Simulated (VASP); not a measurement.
Method: PBEsol GGA, VASP's PBE PAW potentials (set 64) (plane waves; VASP).

A VASP calculation is set up with these files.

**POSCAR**
```
HgS
1.0
  0.0000000000   2.6981798575   2.6981798575
  2.6981798575   0.0000000000   2.6981798575
  2.6981798575   2.6981798575   0.0000000000
Hg S
1 1
Direct
  0.0000000000   1.0000000000   0.0000000000
  0.2500000000   0.2500000000   0.2500000000
```

INCAR:
```
! general
SYSTEM  = HgS
PREC    = Accurate
ENCUT   = 500
LREAL   = F
LASPH   = T

! electronic loop
EDIFF   = 1E-6   ! SCF stop (eV)
NELM    = 100   ! most electronic steps
ALGO    = Normal   ! blocked Davidson
LMAXMIX = 6

! smearing
ISMEAR  = 1
SIGMA   = 0.1   ! width (eV)

! functional
GGA     = PS   ! PBEsol

! ions
IBRION  = 2
NSW     = 40   ! most ionic steps
ISIF    = 3
EDIFFG  = -0.02   ! ionic stop
PSTRESS = 300   ! kbar

! output
LWAVE   = F
LCHARG  = F
```

**KPOINTS**
```
Regular mesh
0
Gamma
12 12 12
```

POTCAR, in this order: Hg S (PBE.64 set). Program: vasp_std.

Question: What will the output report for the number of irreducible k-points (NKPTS), largest plane-wave count, number of space-group operations, FFT grid (NGX, NGY, NGZ)?

Answer: 
```yaml
number of irreducible k-points (NKPTS): 72
largest_plane_wave_count: 1018
number_of_space_group_operations: 24
FFT grid (NGX, NGY, NGZ): 28 × 28 × 28
```

The compound is HgS in the zinc blende structure, metacinnabar; cinnabar is the stable form. It was relaxed first under an external pressure of 30 GPa.
